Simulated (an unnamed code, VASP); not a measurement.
# Cross-check of Zr2WSe2N2 (ZrN/WSe2/ZrN) between VASP and the unnamed code, part 2 of 2

One calculation is typed for both programs; each brings its own data sets and cutoff. How far apart do they land?

VASP 6.6.1 and the unnamed code.

So far: Set-up; VASP: single point, PBE.

## 3. The unnamed code: single point, PBE

Level of this step: the unnamed code beside VASP: Kohn-Sham DFT, plane waves, PBE (unnamed code).

The unnamed code runs on its default PAW (the set named soft_2) files.

The same cell, functional, mesh and smearing now go to the unnamed code, which takes its cutoff from its data sets.

Input file input.yaml:

```yaml
crystal:
  lattice:
    - [3.3, 0.0, 0.0]
    - [-1.65, 2.8578838325, 0.0]
    - [0.0, 0.0, 39.5463160094]
  atoms:
    - { symbol: Zr, position: [0.33333333, 0.66666667, 0.1940439683] }
    - { symbol: Zr, position: [0.0, 0.0, 0.2634243386] }
    - { symbol: Zr, position: [0.0, 0.0, 0.7362539827] }
    - { symbol: Zr, position: [0.66666667, 0.33333333, 0.8055962866] }
    - { symbol: "N", position: [0.66666667, 0.33333333, 0.2200236671] }
    - { symbol: "N", position: [0.33333333, 0.66666667, 0.2824482473] }
    - { symbol: "N", position: [0.66666667, 0.33333333, 0.7171480567] }
    - { symbol: "N", position: [0.33333333, 0.66666667, 0.7795684094] }
    - { symbol: Se, position: [0.66666667, 0.33333333, 0.3665311725] }
    - { symbol: Se, position: [0.66666667, 0.33333333, 0.4516240229] }
    - { symbol: Se, position: [0.33333333, 0.66666667, 0.5488805253] }
    - { symbol: Se, position: [0.33333333, 0.66666667, 0.6339599479] }
    - { symbol: W, position: [0.33333333, 0.66666667, 0.4090702377] }
    - { symbol: W, position: [0.0, 0.0, 0.5914271372] }
hamiltonian:
  xc: pbe
  pseudopotentials: { kind: paw }
kpoints:
  mp_grid: { grid: [9, 9, 1] }
scf:
  occupations: { method: fermi_dirac, width: 0.1 }
  n_extra_bands: 7
efield:
  axis: 3
  dipole_correction: true
  ramp_width: 0.04
output:
  forces: true
  eigenvalues: true
  write_density: true
  write_potential: true
  elf: true
  volumetric_format: npy
```

Started as:

```sh
> dft run input.yaml --threads 4 --pin off --max-ram 9216MiB --backend cpu --events-out ev --progress --plain --runs-dir out
```

Numbers of over 12 decimals in the logs are rounded to 6 here.

What it wrote:

```text
scf.n_extra_bands = 7 over 80 filled bands (N_el = 160.0): the run solves 87 bands
Engine: dft, aarch64-unknown-linux-gnu
Pseudopotentials: kind: paw
Pseudopotential: Zr, paw, valence charge 12, recommended cutoff 420 eV (normal), Zr.paw
Pseudopotential: N, paw, valence charge 5, recommended cutoff 420 eV (normal), N.paw
Pseudopotential: Se, paw, valence charge 16, recommended cutoff 420 eV (normal), Se.paw
Pseudopotential: W, paw, valence charge 14, recommended cutoff 420 eV (normal), W.paw
Functional definition: PBE
  parameter kappa = 0.804
  parameter beta = 0.066725
  exchange = pbe_x(kappa = kappa, mu = beta*pi^2/3)
  correlation = pbe_c(beta = beta)
Crystal: 14 atoms, lattice volume = 372.962 Å³
Basis set: ecut = 420 eV, 7429 PW (Γ), exchange–correlation on 48×48×540 points (8 copies of the dense FFT grid, shifted against one another)
Bands: 87, of which v1, the nominal top of the filled ones, is band 80 counted from 1 (79 counted from 0)
Symmetry: 6 space group operations
Space group: P3m1 (ITA 156), of the structure as read, at distance tolerance 7.2e-5 Å
k-points: 12 of 81 (time reversal used)
Non-local potential: Zr, projectors of the file, l = 0: 3, l = 1: 2, l = 2: 2, l = 3: 2
Non-local potential: N, projectors of the file, l = 0: 2, l = 1: 2, l = 2: 1
Non-local potential: Se, projectors of the file, l = 0: 2, l = 1: 2, l = 2: 3, l = 3: 1
Non-local potential: W, projectors of the file, l = 0: 3, l = 1: 2, l = 2: 2, l = 3: 1
PAW form: soft (Blöchl's): semilocal exchange-correlation on the pseudo side does not see the compensation charge
PAW one-centre angular grid: Zr, 590 points (default); XC on 64 Gauss nodes
PAW one-centre angular grid: N, 110 points (default); XC on 64 Gauss nodes
PAW one-centre angular grid: Se, 590 points (default); XC on 64 Gauss nodes
PAW one-centre angular grid: W, 590 points (default); XC on 64 Gauss nodes
Initial density: superposition of atomic densities (neutral atoms: chi_scale 0, normalization atom), corrected by the library's trained network
Initial wavefunctions: pseudopotential atomic-orbital guess
Functional: x = pbe(κ = 0.804, μ = 0.219515), c = pbe(β = 0.066725)
SCF iter   1: F=—  HF=-60927.776489 eV  |F-HF|=—  |Δ(HF+E_count)|=         —  Δρ=5.54e-3  dr2=7.19e-1  ethr=1.77e-3  p=-0.001 e·Å  D=-3.17e-4 V/Å  ΔV_dip=0.01 eV  dr2_dipole=6.51e-2  V_vac-E_F(+/−)=4.61/4.59 eV  ⟨swp⟩=6.8  Hψ=3945  notcnv=0
efield: sawtooth ramp at fractional position 0.9798 (placed from the atoms, in the widest stretch of the axis that holds none; the zero of the levels goes with the place), width 0.0400; the density the first Hamiltonian is built on has a dipole p = -0.001 e·Å; the dipole correction subtracts the counter field D = -3.17e-4 V/Å, which shifts the + side's vacuum level by +0.01 eV against the − side's; the planar-averaged density in the ramp window peaks in size at 4.1e-5 e/Å³
preconditioner: auto → LDOS  [metal: Δε(μ)=0.156 eV  Ē_g=7.011 eV  σ=0.100 eV  W_gap=0.36  n_scr=94 (ndim 8)  ℏωp=16.3 eV  f_vac=0.319  D(μ)=4.82/eV (n_scr^D=18)  β→1.0]
SCF iter   2: F=—  HF=-60929.855363 eV  |F-HF|=—  |Δ(HF+E_count)|=    2.08e0  Δρ=3.43e-2  dr2=3.45e2  ethr=4.49e-4  p=-0.000 e·Å  D=-1.37e-5 V/Å  ΔV_dip=0.00 eV  dr2_dipole=3.88e-2  V_vac-E_F(+/−)=4.14/4.14 eV  ⟨swp⟩=3.1  Hψ=1835  notcnv=0  recentre
SCF iter   3: F=—  HF=-60927.759599 eV  |F-HF|=—  |Δ(HF+E_count)|=    2.10e0  Δρ=5.06e-3  dr2=6.34e-1  ethr=4.49e-4  p=-0.001 e·Å  D=-2.64e-4 V/Å  ΔV_dip=0.01 eV  dr2_dipole=5.43e-2  V_vac-E_F(+/−)=4.61/4.60 eV  ⟨swp⟩=2.8  Hψ=1719  notcnv=0
SCF iter   4: F=—  HF=-60927.744906 eV  |F-HF|=—  |Δ(HF+E_count)|=   1.47e-2  Δρ=4.54e-3  dr2=5.07e-1  ethr=3.96e-4  p=-0.000 e·Å  D=-2.18e-4 V/Å  ΔV_dip=0.01 eV  dr2_dipole=4.09e-2  V_vac-E_F(+/−)=4.61/4.61 eV  ⟨swp⟩=1.1  Hψ=1285  notcnv=0
SCF iter   5: F=—  HF=-60927.725095 eV  |F-HF|=—  |Δ(HF+E_count)|=   1.98e-2  Δρ=3.81e-3  dr2=3.06e-1  ethr=3.17e-4  p=-0.000 e·Å  D=-1.52e-4 V/Å  ΔV_dip=0.01 eV  dr2_dipole=2.20e-2  V_vac-E_F(+/−)=4.63/4.62 eV  ⟨swp⟩=1.1  Hψ=1045  notcnv=0
SCF iter   6: F=—  HF=-60927.690456 eV  |F-HF|=—  |Δ(HF+E_count)|=   3.46e-2  Δρ=1.41e-3  dr2=2.20e-2  ethr=1.91e-4  p=0.000 e·Å  D=9.87e-5 V/Å  ΔV_dip=-0.00 eV  dr2_dipole=5.37e-3  V_vac-E_F(+/−)=4.65/4.66 eV  ⟨swp⟩=2.2  Hψ=1878  notcnv=0
SCF iter   7: F=—  HF=-60927.688573 eV  |F-HF|=—  |Δ(HF+E_count)|=   1.88e-3  Δρ=5.84e-4  dr2=1.48e-2  ethr=1.38e-5  p=0.000 e·Å  D=2.59e-5 V/Å  ΔV_dip=-0.00 eV  dr2_dipole=6.05e-4  V_vac-E_F(+/−)=4.64/4.64 eV  ⟨swp⟩=2.0  Hψ=1612  notcnv=0
SCF iter   8: F=—  HF=-60927.688198 eV  |F-HF|=—  |Δ(HF+E_count)|=   3.75e-4  Δρ=5.84e-4  dr2=1.82e-2  ethr=9.25e-6  p=-0.000 e·Å  D=-1.81e-5 V/Å  ΔV_dip=0.00 eV  dr2_dipole=1.95e-3  V_vac-E_F(+/−)=4.63/4.63 eV  ⟨swp⟩=2.0  Hψ=1346  notcnv=0
SCF iter   9: F=—  HF=-60927.687314 eV  |F-HF|=—  |Δ(HF+E_count)|=   8.84e-4  Δρ=2.21e-4  dr2=5.28e-3  ethr=9.25e-6  p=-0.000 e·Å  D=-2.04e-5 V/Å  ΔV_dip=0.00 eV  dr2_dipole=1.64e-4  V_vac-E_F(+/−)=4.63/4.63 eV  ⟨swp⟩=2.0  Hψ=1300  notcnv=0
SCF iter  10: F=—  HF=-60927.687176 eV  |F-HF|=—  |Δ(HF+E_count)|=   1.38e-4  Δρ=1.70e-4  dr2=1.52e-3  ethr=3.30e-6  p=-0.000 e·Å  D=-5.41e-5 V/Å  ΔV_dip=0.00 eV  dr2_dipole=2.92e-5  V_vac-E_F(+/−)=4.63/4.63 eV  ⟨swp⟩=2.0  Hψ=1261  notcnv=0
SCF iter  11: F=—  HF=-60927.687111 eV  |F-HF|=—  |Δ(HF+E_count)|=   6.49e-5  Δρ=1.25e-4  dr2=6.34e-4  ethr=9.52e-7  p=-0.000 e·Å  D=-4.18e-5 V/Å  ΔV_dip=0.00 eV  dr2_dipole=1.56e-4  V_vac-E_F(+/−)=4.63/4.63 eV  ⟨swp⟩=2.0  Hψ=1311  notcnv=0
SCF iter  12: F=—  HF=-60927.687089 eV  |F-HF|=—  |Δ(HF+E_count)|=   2.22e-5  Δρ=5.73e-5  dr2=2.36e-4  ethr=3.96e-7  p=-0.000 e·Å  D=-2.93e-5 V/Å  ΔV_dip=0.00 eV  dr2_dipole=1.46e-6  V_vac-E_F(+/−)=4.63/4.63 eV  ⟨swp⟩=2.2  Hψ=1339  notcnv=0
SCF iter  13: F=—  HF=-60927.687076 eV  |F-HF|=—  |Δ(HF+E_count)|=   1.25e-5  Δρ=1.87e-5  dr2=5.91e-6  ethr=1.48e-7  p=-0.000 e·Å  D=-3.07e-5 V/Å  ΔV_dip=0.00 eV  dr2_dipole=1.20e-6  V_vac-E_F(+/−)=4.63/4.63 eV  ⟨swp⟩=2.0  Hψ=1378  notcnv=0
SCF iter  14: F=—  HF=-60927.686809 eV  |F-HF|=—  |Δ(HF+E_count)|=   2.67e-4  Δρ=1.65e-5  dr2=1.15e-5  ethr=3.69e-9  p=-0.000 e·Å  D=-2.96e-5 V/Å  ΔV_dip=0.00 eV  dr2_dipole=2.39e-8  V_vac-E_F(+/−)=4.63/4.63 eV  ⟨swp⟩=3.1  Hψ=1744  notcnv=0
SCF iter  15: F=—  HF=-60927.686809 eV  |F-HF|=—  |Δ(HF+E_count)|=   6.49e-7  Δρ=7.53e-6  dr2=1.76e-6  ethr=3.69e-9  p=-0.000 e·Å  D=-2.90e-5 V/Å  ΔV_dip=0.00 eV  dr2_dipole=5.19e-10  V_vac-E_F(+/−)=4.63/4.63 eV  ⟨swp⟩=2.0  Hψ=1298  notcnv=0
SCF iter  16: F=—  HF=-60927.686809 eV  |F-HF|=—  |Δ(HF+E_count)|=   7.80e-8  Δρ=3.95e-6  dr2=1.17e-7  ethr=1.10e-9  p=-0.000 e·Å  D=-2.85e-5 V/Å  ΔV_dip=0.00 eV  dr2_dipole=5.80e-10  V_vac-E_F(+/−)=4.63/4.63 eV  ⟨swp⟩=2.1  Hψ=1337  notcnv=0
SCF iter  17: F=—  HF=-60927.686809 eV  |F-HF|=—  |Δ(HF+E_count)|=   2.72e-8  Δρ=2.15e-6  dr2=1.02e-7  ethr=6.25e-11  p=-0.000 e·Å  D=-2.82e-5 V/Å  ΔV_dip=0.00 eV  dr2_dipole=1.63e-8  V_vac-E_F(+/−)=4.63/4.63 eV  ⟨swp⟩=14.6  Hψ=8536  notcnv=0
SCF iter  18: F=-60927.686809 eV  HF=-60927.686809 eV  |F-HF|=4.56e-9  |Δ(HF+E_count)|=   1.25e-9  Δρ=1.27e-6  dr2=1.35e-8  ethr=6.25e-11  p=-0.000 e·Å  D=-2.81e-5 V/Å  ΔV_dip=0.00 eV  dr2_dipole=6.51e-11  V_vac-E_F(+/−)=4.63/4.63 eV  ⟨swp⟩=9.8  Hψ=7105  notcnv=0
SCF 1 converged in 18 iterations: F = -60927.686809 eV  dr2 = 1.35e-8
  greatest PAW one-centre occupation: 1.000 electrons in one spin orbital (limit 2), on the Se atom at site 8 (counted from 0), in its partial waves of l = 2
WARN: The output density's exchange-correlation potential varies sharply where the density is thin. Do not read a vacuum level from v_tot or v_xc, or from such a field of the output density. On a cell that repeats whose density bears no net charge and no dipole along the vacuum's axis use v_es (v_loc + v_h of the components); under efield.dipole_correction with no amplitude use v_es + v_field, which holds any externa [...]
SCF converged after 18 iterations
Free energy (F): -60927.686809 eV
Harris-Foulkes:  -60927.686809 eV  (|F-HF|=4.56e-9)
Internal energy: -60927.469570 eV  (E = F + TS)
E sigma→0 (E₀):  -60927.578189 eV
Entropy (-TS):   -0.217239 eV (-15.517 meV/atom)
Fermi energy:    6.835369 eV
Dipole field:    D = -0.000020 V/Å  (p = -0.000041 e·Å, saw-weighted, corrected)
Work function:   Φ+ = 4.6319 eV   Φ− = 4.6311 eV
Levels:          The Fermi level and band energies are counted from a zero that moves with the ramp; work functions are not
--- Per-component energies (eV) ---
  E_band       = -3035.920677
  E_kinetic    = 3236.519660
  E_local      = -209746.563552  (includes V_loc(G=0)·N_el)
  E_nonlocal   = -1882.840623
  E_hartree    = 103535.838076
  E_xc         = -1841.707324
  E_vxc        = -1944.689036  (∫ρ·V_xc dr)
  E_paw        = -37093.343596  (= ΣΔE_a)
  E_vpaw       = 229.963691  (= ΣTr[D̂ρ^β])
  E_aug_tail   = -0.002058  (compensation charges beyond the density's cutoff)
  E_efield     = 0.000000  (sawtooth field / dipole correction)
  E_vefield    = 0.000031  (∫n·V_field dr)
  E_ewald      = 82864.629847
  E_smearing   = -0.217239  (= −TS)
  E_closure    = -0.000000  (closes the sum)
  Σ components = -60927.686809   (vs F -60927.686809, Δ=0.00e0)
--- Forces (eV/Å), atoms counted from 1 ---
  atom   1  Zr     0.00000000     0.00000000     0.02348106
  atom   2  Zr     0.00000000     0.00000000     0.01557301
  atom   3  Zr     0.00000000     0.00000000    -0.01227074
  atom   4  Zr     0.00000000     0.00000000    -0.02426416
  atom   5  N     -0.00000000     0.00000000    -0.02971593
  atom   6  N     -0.00000000     0.00000000    -0.05654609
  atom   7  N     -0.00000000     0.00000000     0.06016978
  atom   8  N     -0.00000000     0.00000000     0.03233412
  atom   9  Se     0.00000000     0.00000000    -0.04291070
  atom  10  Se    -0.00000000     0.00000000     0.04756247
  atom  11  Se     0.00000000     0.00000000    -0.05332180
  atom  12  Se     0.00000000     0.00000000     0.03405492
  atom  13  W      0.00000000     0.00000000     0.02597129
  atom  14  W      0.00000000     0.00000000    -0.02013455
  max |Σ_I F_I| component: 1.73e-5 eV/Å
--- Band table (eV; the first three rows and the last of 12) ---
  k-point 0: bands = [... 76 lower, 5.9074, 5.9138, 6.2417, 6.5422, 8.0003, 8.0003, 8.0016, 8.0016, ... 3 higher]
  k-point 1: bands = [... 76 lower, 6.1163, 6.1431, 6.2177, 6.4118, 7.6409, 7.6439, 7.9567, 7.9572, ... 3 higher]
  k-point 2: bands = [... 76 lower, 5.8348, 5.9017, 6.3534, 6.3543, 7.1884, 7.1944, 7.9910, 7.9941, ... 3 higher]
  k-point 11: bands = [... 76 lower, 6.2724, 6.2748, 6.6568, 6.6769, 6.9523, 6.9532, 8.2449, 8.2469, ... 3 higher]
```

Wall time 28 s (4 threads of Arm Neoverse V1, shared host); peak memory 1.2 GiB; 1.8 min of CPU time.

The column dr2 measures how far the density is from self-consistency, as an energy; F and HF (Harris–Foulkes) agree once it is small.

## 4. Comparison

Known differences besides the potentials themselves: the data sets hold 160 valence electrons in the unnamed code (default PAW (the set named soft_2) files) and 104 in VASP; the cutoff is 420 eV in the unnamed code and 400 eV in VASP (PREC = Normal, projectors in real space); VASP leaves aspherical gradient terms in its spheres out (LASPH is not set), the unnamed code keeps them. Total energies have different zeros and are not compared.

Both answers:

| quantity | unnamed code | VASP | difference |
| --- | --- | --- | --- |
| work function, lower of the two faces (eV) | 4.63 | 4.60 | +0.04 |
| work function, higher of the two faces (eV) | 4.63 | 4.60 | +0.03 |

At this near-relaxed geometry the largest component of a force difference is 48 meV/Å. VASP's log warns that it found no field-free region in the vacuum, so its work functions are uncertain.

## 5. Other set-ups

Further runs change the set-up of one program: the unnamed code's method, potentials or start, or VASP's data sets, cutoff or form of LDA. The table gives the unnamed code less VASP for each quantity, since a change that brings one quantity closer may part another.

| run | r.m.s. force difference (meV/Å) | work function, lower of the two faces (eV) | work function, higher of the two faces (eV) |
| --- | --- | --- | --- |
| as above | 20 | 0.035 | 0.035 |
| unnamed code's larger PAW set (cutoff 900 eV) | 21 | 0.034 | 0.036 |
| norm-conserving potentials (cutoff 1240 eV) | 21 | 0.034 | 0.034 |

Wall times of the further runs, in the table's order: the unnamed code 78 s and the unnamed code 1.8 min, on 4 threads of Arm Neoverse V1, shared host.

## 6. Results

```json
{
  "r.m.s. force difference (single point, PBE)": "20 meV/Å"
}
```

The r.m.s. force difference is 20 meV/Å (single point, PBE), beyond the 12 meV/Å picked in this series as the mark of a large difference. For single point, PBE, no further run moves any of the tabulated differences by more than a quarter of its size. Such differences can come from data sets, numerical settings and the points named under the comparisons, not from the functional's error against experiment.

[Lines on the potential files, build, host, timing and source positions are cut from VASP's logs without a mark.]

[Logs are printed without paths, hosts, clocks, repeated set-up lines and the standing remarks that a program may print on its own settings, such as how far it seeks lower states.]

[Hosts, paths, dates, database ids (printed as entryN), source tags and the programs' standing remarks are cut or masked in the printed files.]
